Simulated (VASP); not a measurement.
The input files of a VASP run:

**POSCAR**
```
YN
1
    0.0000000000     2.4888000000     2.4888000000
    2.4888000000     0.0000000000     2.4888000000
    2.4888000000     2.4888000000     0.0000000000
Y N
1 2
Direct
  0.0000000000   0.0000000000   0.0000000000
  0.5000000000   0.5000000000   0.5000000000
  0.5000000000   0.5000000000   0.5000000000
```

File KPOINTS:
```
Automatic mesh
0
Gamma
7 7 7
0 0 0
```

INCAR:
```
SYSTEM = YN
PREC = Accurate
ENCUT = 520
EDIFF = 1E-6
NELM = 40
ALGO = Normal
LREAL = .FALSE.
LASPH = .TRUE.
ISMEAR = 0
SIGMA = 0.05
GGA = PE
LMAXMIX = 4
LWAVE = .FALSE.
LCHARG = .FALSE.
ISIF = 2
```

POTCAR, in this order: Y_sv N (PBE.64 set). Program: vasp_std.

What VASP printed:

**standard output**
```
 POSCAR found type information on POSCAR Y N
 POSCAR found :  2 types and       3 ions
 Reading from existing POTCAR
 Reading from existing POTCAR
 LDA part: xc-table for (Slater+PW92), standard interpolation

 -----------------------------------------------------------------------------
|                                                                             |
|           W    W    AA    RRRRR   N    N  II  N    N   GGGG   !!!           |
|           W    W   A  A   R    R  NN   N  II  NN   N  G    G  !!!           |
|           W    W  A    A  R    R  N N  N  II  N N  N  G       !!!           |
|           W WW W  AAAAAA  RRRRR   N  N N  II  N  N N  G  GGG   !            |
|           WW  WW  A    A  R   R   N   NN  II  N   NN  G    G                |
|           W    W  A    A  R    R  N    N  II  N    N   GGGG   !!!           |
|                                                                             |
|     The distance between some ions is very small. Please check the          |
|     nearest-neighbor list in the OUTCAR file.                               |
|     I HOPE YOU KNOW WHAT YOU ARE DOING!                                     |
|                                                                             |
 -----------------------------------------------------------------------------

 POSCAR, INCAR and KPOINTS ok, starting setup
 WAVECAR not read
 entering main loop
       N       E                     dE             d eps       ncg     rms          rms(c)
DAV:   1    -0.389448136588E+03   -0.38945E+03   -0.14400E+04   584   0.152E+03
DAV:   2    -0.521139110731E+03   -0.13169E+03   -0.13084E+03   740   0.453E+02
DAV:   3    -0.525657245992E+03   -0.45181E+01   -0.44951E+01   672   0.696E+01
DAV:   4    -0.525772843645E+03   -0.11560E+00   -0.11556E+00   748   0.906E+00
DAV:   5    -0.525774203145E+03   -0.13595E-02   -0.13595E-02   670   0.937E-01    0.541E+01
DAV:   6    -0.508294729235E+03    0.17479E+02   -0.10597E+01   662   0.371E+01    0.329E+01
DAV:   7    -0.502818225665E+03    0.54765E+01   -0.16110E+01   686   0.437E+01    0.660E+00
DAV:   8    -0.502679333581E+03    0.13889E+00   -0.68024E-01   716   0.148E+01    0.385E+00
DAV:   9    -0.502687168036E+03   -0.78345E-02   -0.10440E-01   650   0.306E+00    0.126E+00
DAV:  10    -0.502677748314E+03    0.94197E-02   -0.28630E-02   632   0.226E+00    0.704E-01
DAV:  11    -0.502677977459E+03   -0.22914E-03   -0.20599E-03   620   0.456E-01    0.371E-01
DAV:  12    -0.502677973156E+03    0.43029E-05   -0.53295E-05   656   0.919E-02    0.172E-01
DAV:  13    -0.502677957788E+03    0.15368E-04   -0.61637E-05   674   0.935E-02    0.981E-03
DAV:  14    -0.502677957549E+03    0.23951E-06   -0.83083E-06   698   0.304E-02

 -----------------------------------------------------------------------------
|                                                                             |
|               ----> ADVICE to this user running VASP <----                  |
|                                                                             |
|     Your highest band is occupied at some k-points! Unless you are          |
|     performing a calculation for an insulator or semiconductor, without     |
|     unoccupied bands, you have included TOO FEW BANDS!! Please increase     |
|     the parameter NBANDS in file INCAR to ensure that the highest band      |
|     is unoccupied at all k-points. It is always recommended to include      |
|     a few unoccupied bands to accelerate the convergence of                 |
|     molecular-dynamics runs (even for insulators or semiconductors),        |
|     since the presence of unoccupied bands improves wavefunction            |
|     prediction and helps to suppress 'band-crossings'.                      |
|                                                                             |
 -----------------------------------------------------------------------------

   1 F= -.50267796E+03 E0= -.50267754E+03  d E =-.831539E-03
```

### OUTCAR
```
------------------------ aborting loop because EDIFF is reached ----------------------------------------
  FORCE on cell =-STRESS in cart. coord.  units (eV):
  Direction    XX          YY          ZZ          XY          YZ          ZX
  --------------------------------------------------------------------------------------
  Total       11.9458775     11.9458775     11.9458775      0.0000000     -0.0000000      0.0000000
  in kB      620.7670405    620.7670405    620.7670405      0.0000000     -0.0000000      0.0000000
  external PRESSURE =     620.7670405 kB  Pullay stress =       0.0000000 kB
  volume of cell :       30.83
      direct lattice vectors                 reciprocal lattice vectors
     0.000000000  2.488800000  2.488800000    -0.200900032  0.200900032  0.200900032
     2.488800000  0.000000000  2.488800000     0.200900032 -0.200900032  0.200900032
     2.488800000  2.488800000  0.000000000     0.200900032  0.200900032 -0.200900032
 POSITION                                       TOTAL-FORCE (eV/Angst)
 -----------------------------------------------------------------------------------
      0.00000      0.00000      0.00000        -0.000000      0.000000     -0.000000
      2.48880      2.48880      2.48880         0.000000     -0.000000      0.000000
      2.48880      2.48880      2.48880        -0.000000      0.000000     -0.000000
 -----------------------------------------------------------------------------------
    total drift:                                0.000000      0.000000      0.000000
  FREE ENERGIE OF THE ION-ELECTRON SYSTEM (eV)
  ---------------------------------------------------
  free  energy   TOTEN  =      -502.6779575487 eV

  energy  without entropy=     -502.6771260096  energy(sigma->0) =     -502.67754178
```
(Selected blocks of OUTCAR.)

Read the log: what went wrong, and how is it fixed?

The cause: one atom is typed twice, on or next to the same site. The run ends without an error. To mend it, correct POSCAR.
**POSCAR**
```
YN
1
    0.0000000000     2.4888000000     2.4888000000
    2.4888000000     0.0000000000     2.4888000000
    2.4888000000     2.4888000000     0.0000000000
Y N
1 1
Direct
  0.0000000000   0.0000000000   0.0000000000
  0.5000000000   0.5000000000   0.5000000000
```
The mended run (PBE GGA, plane waves, VASP's PBE PAW potentials (set 64)) converges, and its OSZICAR ends with
```
   1 F= -.18198195E+02 E0= -.18198195E+02  d E =-.125896E-08
```

The electron count is odd and the run is not spin-polarised, which forces a metal. VASP warned that the highest band is occupied, so more bands are needed.
